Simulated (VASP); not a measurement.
# GdBi (Pm-3m) in VASP: further runs

GdBi is run at these levels: PBEsol; tasks: single point.

Everything below comes from runs of VASP 6.6.1. Logs are shortened: lines on timing, memory, paths and dates and some standing lists are left out, and cuts for length are marked.

### 1 The cell of the first run

It takes space group Pm-3m (No. 221, cubic). Conventional cell: a = 3.878 Å, b = 3.878 Å, c = 3.878 Å, α = 90.00°, β = 90.00°, γ = 90.00°. Gd (site symmetry m-3m) has 8 Bi at 3.36 Å and 6 Gd at 3.88 Å within 4.4 Å. Bi (site symmetry m-3m) has 8 Gd at 3.36 Å and 6 Bi at 3.88 Å within 4.4 Å.

### 2 Single point, PBEsol, collinear spin, ferromagnetic start (29.17 Å³/atom)

The input, INCAR:

```
PREC     = Accurate       # precision mode
ENCUT    = 520            # plane-wave cutoff, eV
EDIFF    = 1E-6           # SCF threshold, eV
ISMEAR   = 0              # smearing method
SIGMA    = 0.05           # smearing width, eV
LREAL    = F              # projectors in reciprocal space
LASPH    = T              # aspherical terms in the spheres
NELM     = 150            # most SCF steps
ALGO     = Normal         # electronic algorithm
ISIF     = 2              # what is computed and relaxed
LWAVE    = F              # write WAVECAR
LCHARG   = F              # write CHGCAR
ISPIN    = 2              # spin polarisation
MAGMOM   = 7.79 0         # initial moments
LORBIT   = 11             # projections on sites
LMAXMIX  = 6              # l up to which the mixer works
GGA      = PS             # functional
NBANDS   = 28             # bands
```

The input, KPOINTS:

```
regular mesh
0
Gamma
  8 8 8
```

The input, POSCAR:

```
GdBi
1.0
    3.8784820827      0.0000000000      0.0000000000
    0.0000000000      3.8784820827      0.0000000000
    0.0000000000      0.0000000000      3.8784820827
Gd Bi
1 1
Direct
    0.0000000000      0.0000000000      0.0000000000
    0.5000000000      0.5000000000      0.5000000000
```

Potentials or basis: VASP PAW PBE potentials, release 64 (Gd, Bi_d).

Started as:

```
$ cat potpaw_PBE.64/Gd/POTCAR potpaw_PBE.64/Bi_d/POTCAR > POTCAR
$ mpirun -np 1 vasp_std > vasp.out
```

OUTCAR:

```text
PREC = Accurate
   ENCUT = 520
   EDIFF = 1E-6
   ISMEAR = 0
   LREAL = F
   LASPH = T
   NELM = 150
   ISIF = 2
   ISPIN = 2
   LORBIT = 11
   GGA = PS

 ion  position               nearest neighbor table
   1  0.000  0.000  0.000-   2 3.36   2 3.36   2 3.36   2 3.36   2 3.36   2 3.36   2 3.36   2 3.36

   2  0.500  0.500  0.500-   1 3.36   1 3.36   1 3.36   1 3.36   1 3.36   1 3.36   1 3.36   1 3.36

  LATTYP: Found a simple cubic cell.
 ALAT       =     3.8784820827

  Lattice vectors:

 A1 = (   3.8784820827,   0.0000000000,   0.0000000000)
 A2 = (   0.0000000000,   3.8784820827,   0.0000000000)
 A3 = (   0.0000000000,   0.0000000000,   3.8784820827)

Analysis of symmetry for initial positions (statically):
=====================================================================
 Subroutine PRICEL returns:
 Original cell was already a primitive cell.

 Routine SETGRP: Setting up the symmetry group for a
 simple cubic supercell.

 Subroutine GETGRP returns: Found 48 space group operations
 (whereof 48 operations were pure point group operations)
 out of a pool of 48 trial point group operations.

The static configuration has the point symmetry O_h .

Analysis of symmetry for dynamics (positions and initial velocities):
=====================================================================
 Subroutine PRICEL returns:
 Original cell was already a primitive cell.

 Routine SETGRP: Setting up the symmetry group for a
 simple cubic supercell.

 Subroutine GETGRP returns: Found 48 space group operations
 (whereof 48 operations were pure point group operations)
 out of a pool of 48 trial point group operations.

The dynamic configuration has the point symmetry O_h .

Analysis of structural, dynamic, and magnetic symmetry:
=====================================================================
 Subroutine PRICEL returns:
 Original cell was already a primitive cell.

 Routine SETGRP: Setting up the symmetry group for a
 simple cubic supercell.

 Subroutine GETGRP returns: Found 48 space group operations
 (whereof 48 operations were pure point group operations)
 out of a pool of 48 trial point group operations.

The overall configuration has the point symmetry O_h .

 Subroutine INISYM returns: Found 48 space group operations
 (whereof 48 operations are pure point group operations),
 and found     1 'primitive' translations

----------------------------------------------------------------------------------------

                                     Primitive cell

  volume of cell :      58.3425

  direct lattice vectors                    reciprocal lattice vectors
     3.878482083  0.000000000  0.000000000     0.257832827  0.000000000  0.000000000
     0.000000000  3.878482083  0.000000000     0.000000000  0.257832827  0.000000000
     0.000000000  0.000000000  3.878482083     0.000000000  0.000000000  0.257832827

  length of vectors
     3.878482083  3.878482083  3.878482083     0.257832827  0.257832827  0.257832827

  position of ions in fractional coordinates (direct lattice)
     0.000000000  0.000000000  0.000000000
     0.500000000  0.500000000  0.500000000

  ion indices of the primitive-cell ions
   primitive index   ion index
                 1           1
                 2           2

----------------------------------------------------------------------------------------

 KPOINTS: regular mesh

Automatic generation of k-mesh.
 Grid dimensions read from file:
 generate k-points for:    8    8    8

 Generating k-lattice:

  Cartesian coordinates                     Fractional coordinates (reciprocal lattice)
     0.032229103  0.000000000  0.000000000     0.125000000  0.000000000  0.000000000
     0.000000000  0.032229103  0.000000000     0.000000000  0.125000000  0.000000000
     0.000000000  0.000000000  0.032229103     0.000000000  0.000000000  0.125000000

  Length of vectors
     0.032229103  0.032229103  0.032229103

  Shift w.r.t. Gamma in fractional coordinates (k-lattice)
     0.000000000  0.000000000  0.000000000

 Subroutine IBZKPT returns following result:
 ===========================================

 Found     35 irreducible k-points:

 Following reciprocal coordinates:
            Coordinates               Weight
  0.000000  0.000000  0.000000      1.000000
  0.125000  0.000000  0.000000      6.000000
  0.250000  0.000000  0.000000      6.000000
  0.375000  0.000000  0.000000      6.000000
  0.500000  0.000000  0.000000      3.000000
  0.125000  0.125000  0.000000     12.000000
[... 16 lines left out ...]
  0.375000  0.375000  0.125000     24.000000
  0.500000  0.375000  0.125000     24.000000
 [... further k-points ...]
   k-points           NKPTS =     35   k-points in BZ     NKDIM =     35   number of bands    NBANDS=     28
   number of dos      NEDOS =    301   number of ions     NIONS =      2
   total plane-waves  NPLWV =  27000
   dimension x,y,z NGX =    30 NGY =   30 NGZ =   30
   dimension x,y,z NGXF=    60 NGYF=   60 NGZF=   60
[... 29 lines left out ...]
   EFERMI_NEDOS =   21; number of points for ismear=-14 and -15
   IALGO  =     38    algorithm
   IMIX   =      4    mixing-type and parameters
     AMIX     =   0.40;   BMIX     =  1.00
     AMIX_MAG =   1.60;   BMIX_MAG =  1.00
  volume/ion in A,a.u.               =      29.17       196.86
  Fermi-wavevector in a.u.,A,eV,Ry     =   1.353893  2.558487 24.939838  1.833026
  Thomas-Fermi vector in A             =   2.481110
   LORBIT       =     11    0 simple, 1 ext, 2 COOP (PROOUT), +10 PAW based schemes
   GGA     = PS    functional components
   LHFCALC =     F    Hartree Fock is set to
   AEXX    =    0.0000 exact exchange contribution
   IVDW    =     0    specifies the selected vdW correction
   LEPSILON=     F    determine dielectric tensor
   LRPA    =     F    only Hartree local field effects (RPA)
 spin polarized calculation
 Gauss-broadening in eV      SIGMA  =   0.05
  energy-cutoff  :      520.00
  volume of cell :       58.34
 maximum number of plane-waves:      1596
 NGX is ok and might be reduce to    30
   NGX = 15   NGY = 15   NGZ = 15

 number of electron      32.9999999 magnetization       7.2129082

 Free energy of the ion-electron system (eV)
  ---------------------------------------------------
  ext. energy  EPLUGINS =         0.00000000
  ---------------------------------------------------
  free energy    TOTEN  =       -17.83363087 eV

  energy without entropy =      -17.82928291  energy(sigma->0) =      -17.83145689

 E-fermi :   5.9692     XC(G=0): -10.6777

 val. band max:        5.9687355029   @ k =   0.5000   0.3750   0.1250
 cond. band min:       5.9751123337   @ k =   0.3750   0.2500   0.0000
 fundamental gap:      0.0063768309
 Fermi energy:         5.9692105351

 spin component 1

 k-point     1 :       0.0000    0.0000    0.0000
  band No.  band energies     occupation
      1     -39.3062      1.00000
      2     -16.6668      1.00000
      3     -16.6668      1.00000
      4     -16.6668      1.00000
      5     -16.1073      1.00000
      6     -16.1073      1.00000
[... 20 lines left out ...]
     27      15.2806      0.00000
     28      15.2806      0.00000
[... 683 lines left out ...]
 k-point    24 :       0.5000    0.3750    0.1250
  band No.  band energies     occupation
      1     -39.2896      1.00000
      2     -16.8642      1.00000
      3     -16.8393      1.00000
      4     -16.6858      1.00000
      5     -16.1020      1.00000
      6     -16.0785      1.00000
[... 20 lines left out ...]
     27      13.4541      0.00000
     28      14.4745      0.00000

 [... further k-points ...]

 spin component 2

 k-point     1 :       0.0000    0.0000    0.0000
  band No.  band energies     occupation
      1     -36.1707      1.00000
      2     -16.1219      1.00000
      3     -16.1219      1.00000
      4     -16.0912      1.00000
      5     -16.0912      1.00000
      6     -16.0912      1.00000
[... 20 lines left out ...]
     27      15.7143      0.00000
     28      15.7143      0.00000
[... 683 lines left out ...]
 k-point    24 :       0.5000    0.3750    0.1250
  band No.  band energies     occupation
      1     -36.1493      1.00000
      2     -16.1402      1.00000
      3     -16.1159      1.00000
      4     -16.1152      1.00000
      5     -16.0854      1.00000
      6     -16.0407      1.00000
[... 20 lines left out ...]
     27      14.1901      0.00000
     28      15.3731      0.00000

 [... further k-points ...]

------------------------ aborting loop because EDIFF is reached ----------------------------------------

  FORCE on cell =-STRESS in cart. coord.  units (eV):
  Direction    XX          YY          ZZ          XY          YZ          ZX
  --------------------------------------------------------------------------------------
  -------------------------------------------------------------------------------------
  Total       -0.5860981     -0.5860981     -0.5860981      0.0000000      0.0000000     -0.0000000
  in kB      -16.0951674    -16.0951674    -16.0951674      0.0000000      0.0000000     -0.0000000
  external PRESSURE =     -16.0951674 kB  Pullay stress =       0.0000000 kB

 VOLUME and BASIS-vectors are now :
 -----------------------------------------------------------------------------
  energy-cutoff  :      520.00
  volume of cell :       58.34
      direct lattice vectors                 reciprocal lattice vectors
     3.878482083  0.000000000  0.000000000     0.257832827  0.000000000  0.000000000
     0.000000000  3.878482083  0.000000000     0.000000000  0.257832827  0.000000000
     0.000000000  0.000000000  3.878482083     0.000000000  0.000000000  0.257832827

 POSITION                                       TOTAL-FORCE (eV/Angst)
 -----------------------------------------------------------------------------------
      0.00000      0.00000      0.00000         0.000000      0.000000      0.000000
      1.93924      1.93924      1.93924         0.000000      0.000000      0.000000
 -----------------------------------------------------------------------------------
    total drift:                                0.000000      0.000000      0.000000

  FREE ENERGIE OF THE ION-ELECTRON SYSTEM (eV)
  ---------------------------------------------------
  free  energy   TOTEN  =       -17.8336308684 eV

  energy  without entropy=      -17.8292829069  energy(sigma->0) =      -17.83145689

 total charge

# of ion       s       p       d       f       tot
--------------------------------------------------
    1        2.029   5.572   0.520   7.063  15.184
    2        1.453   1.617   9.897   0.000  12.967
--------------------------------------------------
tot          3.482   7.189  10.417   7.063  28.151

 magnetization (x)

# of ion       s       p       d       f       tot
--------------------------------------------------
    1        0.004  -0.069   0.172   6.732   6.839
    2       -0.001  -0.071   0.007   0.000  -0.066
--------------------------------------------------
tot          0.003  -0.141   0.179   6.732   6.773
```

Wall time 2.6 min (1 thread of Intel Xeon 6975P-C (Granite Rapids), shared host); peak memory 0.26 GiB.

What came out:

```yaml
Free_energy: -17.8336 eV
Pressure: -1.6 GPa
Net_moment: 7.21 μB per cell
Site_moments: Gd +6.84; Bi -0.07 μB
Valence_electrons_inside_the_program's_atomic_spheres: Gd 15.18; Bi 12.97
```

Levels at points of the mesh, in eV from the Fermi level:
Spin up:
```
           k point  band 16  band 17  band 18  band 19  band 20  band 21  band 22  band 23  band 24  band 25
(0.00, 0.00, 0.00)    -4.62    -4.52    -0.80    -0.80     0.72     0.72     0.72     1.76     3.13     3.13
(0.50, 0.00, 0.00)    -4.57    -4.57    -4.52    -0.68    -0.68    -0.29     3.20     4.05     4.67     5.66
(0.50, 0.50, 0.00)    -4.57    -4.56    -2.79    -2.79    -0.99     1.69     1.69     2.13     2.23     4.43
(0.50, 0.50, 0.50)    -4.58    -4.46    -3.71    -3.71    -3.71     3.24     3.24     3.24     4.57     4.57
```
Spin down:
| k point | band 10 | band 11 | band 12 | band 13 | band 14 | band 15 | band 16 | band 17 |
| --- | --- | --- | --- | --- | --- | --- | --- | --- |
| (0.00, 0.00, 0.00) | -11.68 | 0.01 | 0.01 | 0.01 | 0.05 | 0.05 | 0.55 | 0.56 |
| (0.50, 0.00, 0.00) | -10.50 | -4.78 | -0.36 | -0.36 | 0.45 | 0.50 | 0.54 | 0.56 |
| (0.50, 0.50, 0.00) | -10.30 | -2.67 | -2.67 | -0.17 | 0.20 | 0.51 | 0.51 | 0.64 |
| (0.50, 0.50, 0.50) | -9.43 | -3.52 | -3.52 | -3.52 | 0.53 | 0.53 | 0.53 | 0.61 |

Caveat: the PAW data sets were made with another functional, which shifts forces and pressure a little; spin-orbit coupling is left out, which moves the levels of the heavy elements; semilocal functionals describe open f shells poorly, which spoils levels, moments and volumes.

### 3 Single point, PBEsol, collinear spin, ferromagnetic start (29.74 Å³/atom)

This run uses another cell than the first one, of 29.74 Å³/atom.

The input, INCAR:

```
SYSTEM = GdBi
ALGO = Normal
EDIFF = 1E-6
ENCUT = 520
GGA = PS
ISIF = 2
ISMEAR = 0
ISPIN = 2
LASPH = .True.
LCHARG = .True.
LELF = .True.
LMAXMIX = 6
LORBIT = 11
LREAL = .False.
LVHAR = .True.
LWAVE = .False.
MAGMOM = 7.78 0
NBANDS = 28
NELM = 150
PREC = Accurate
SIGMA = 0.05
```

The input, KPOINTS:

```
k-points
0
Gamma
  8 8 8
  0 0 0
```

The input, POSCAR:

```
GdBi
1.0
    3.9036677370      0.0000000000      0.0000000000
    0.0000000000      3.9036677370      0.0000000000
    0.0000000000      0.0000000000      3.9036677370
Gd Bi
1 1
Direct
    0.0000000000      0.0000000000      0.0000000000
    0.5000000000      0.5000000000      0.5000000000
```

Potentials or basis: VASP PAW PBE potentials, release 64 (Gd, Bi_d).

Started as:

```
$ cat potpaw_PBE.64/Gd/POTCAR potpaw_PBE.64/Bi_d/POTCAR > POTCAR
$ mpirun -np 1 vasp_std > vasp.out
```

It took 2 min on 1 thread of Intel Xeon 6975P-C (Granite Rapids), shared host; peak memory 0.26 GiB.

It converged, with:

| Item | Value |
| --- | --- |
| Free energy | -17.8230 eV |
| Pressure | -2.1 GPa |
| Net moment | 7.20 μB per cell |
| Site moments | Gd +6.83; Bi -0.06 μB |
| Valence electrons inside the program's atomic spheres | Gd 15.18; Bi 12.96 |

Levels at points of the mesh, in eV from the Fermi level:
Spin up:
```tsv
k point	band 16	band 17	band 18	band 19	band 20	band 21	band 22	band 23	band 24	band 25
(0.00, 0.00, 0.00)	-4.65	-4.54	-0.76	-0.76	0.69	0.69	0.69	1.61	3.07	3.07
(0.50, 0.00, 0.00)	-4.60	-4.60	-4.55	-0.66	-0.66	-0.26	3.15	3.97	4.53	5.64
(0.50, 0.50, 0.00)	-4.60	-4.59	-2.76	-2.76	-0.98	1.67	1.67	2.06	2.17	4.34
(0.50, 0.50, 0.50)	-4.61	-4.49	-3.63	-3.63	-3.63	3.17	3.17	3.17	4.47	4.47
```
Spin down:
```csv
k point,band 10,band 11,band 12,band 13,band 14,band 15,band 16,band 17
"(0.00, 0.00, 0.00)",-11.60,0.00,0.00,0.00,0.08,0.08,0.51,0.53
"(0.50, 0.00, 0.00)",-10.47,-4.71,-0.35,-0.35,0.43,0.46,0.50,0.53
"(0.50, 0.50, 0.00)",-10.25,-2.64,-2.64,-0.17,0.18,0.47,0.47,0.60
"(0.50, 0.50, 0.50)",-9.42,-3.44,-3.44,-3.44,0.50,0.50,0.50,0.57
```

Caveat: the PAW data sets were made with another functional, which shifts forces and pressure a little; spin-orbit coupling is left out, which moves the levels of the heavy elements; semilocal functionals describe open f shells poorly, which spoils levels, moments and volumes.

### 4 Single point, PBEsol, collinear spin, ferromagnetic start (27.46 Å³/atom)

This run uses another cell than the first one, of 27.46 Å³/atom.

The input, INCAR:

```
SYSTEM = GdBi
PREC = Accurate
ENCUT = 520
EDIFF = 1E-6
ISMEAR = 0
SIGMA = 0.05
LREAL = .False.
LASPH = .True.
NELM = 150
ALGO = Normal
ISIF = 2
LWAVE = .False.
LCHARG = .False.
ISPIN = 2
MAGMOM = 7.8 0
LORBIT = 11
LMAXMIX = 6
GGA = PS
NBANDS = 28
```

The input, KPOINTS:

```
regular mesh
0
Gamma
  8 8 8
  0 0 0
```

The input, POSCAR:

```
GdBi
1.0
    3.8008915363      0.0000000000      0.0000000000
    0.0000000000      3.8008915363      0.0000000000
    0.0000000000      0.0000000000      3.8008915363
Gd Bi
1 1
Direct
    0.0000000000      0.0000000000      0.0000000000
    0.5000000000      0.5000000000      0.5000000000
```

Started as:

```
$ cat potpaw_PBE.64/Gd/POTCAR potpaw_PBE.64/Bi_d/POTCAR > POTCAR
$ mpirun -np 1 vasp_std > vasp.out
```

Wall time 3.8 min (1 thread of Oxide Virtual Turin-like, shared host); peak memory 0.21 GiB.

The run converged. Its results:

```
Free energy                                           : -17.8194 eV
Pressure                                              : 2.4 GPa
Net moment                                            : 7.26 μB per cell
Site moments                                          : Gd +6.86; Bi -0.07 μB
Valence electrons inside the program's atomic spheres : Gd 15.22; Bi 13.01
```

Levels at points of the mesh, in eV from the Fermi level:
Spin up:
| k point | band 16 | band 17 | band 18 | band 19 | band 20 | band 21 | band 22 | band 23 | band 24 | band 25 |
| --- | --- | --- | --- | --- | --- | --- | --- | --- | --- | --- |
| (0.00, 0.00, 0.00) | -4.55 | -4.44 | -0.93 | -0.93 | 0.83 | 0.83 | 0.83 | 2.27 | 3.31 | 3.31 |
| (0.50, 0.00, 0.00) | -4.49 | -4.49 | -4.44 | -0.74 | -0.74 | -0.41 | 3.37 | 4.32 | 5.12 | 5.76 |
| (0.50, 0.50, 0.00) | -4.50 | -4.49 | -2.87 | -2.87 | -1.04 | 1.75 | 1.75 | 2.37 | 2.42 | 4.73 |
| (0.50, 0.50, 0.50) | -4.50 | -4.36 | -3.97 | -3.97 | -3.97 | 3.48 | 3.48 | 3.48 | 4.89 | 4.89 |
Spin down:
```
           k point  band 11  band 12  band 13  band 14  band 15  band 16
(0.00, 0.00, 0.00)    -0.04    -0.04     0.06     0.06     0.06     0.63
(0.50, 0.00, 0.00)    -5.00    -0.40    -0.40     0.52     0.58     0.62
(0.50, 0.50, 0.00)    -2.74    -2.74    -0.17     0.25     0.59     0.59
(0.50, 0.50, 0.50)    -3.76    -3.76    -3.76     0.62     0.62     0.62
```

Caveat: the PAW data sets were made with another functional, which shifts forces and pressure a little; spin-orbit coupling is left out, which moves the levels of the heavy elements; semilocal functionals describe open f shells poorly, which spoils levels, moments and volumes. The state reached can hang on the start; a lower one may exist.

### 5 Overview

```tsv
cell	gap on the mesh (eV)	pressure (GPa)	moment (μB)
a = 3.878 Å, 2 atoms	none	-1.6	7.21
a = 3.904 Å, 2 atoms	none	-2.1	7.20
a = 3.801 Å, 2 atoms	none	2.4	7.26
```

Alike in all rows: task single point; level PBEsol; potentials or basis VASP PAW PBE potentials, release 64 (Gd, Bi_d); spin collinear, ferromagnetic start; k mesh 8 × 8 × 8; cutoff (eV) 520; smearing gaussian 0.05 eV.

Caveats: the PAW data sets were made with another functional, which shifts forces and pressure a little; spin-orbit coupling is left out, which moves the levels of the heavy elements; semilocal functionals describe open f shells poorly, which spoils levels, moments and volumes.

Total energies depend on the potentials used, so only differences within one code and one set of settings carry meaning.
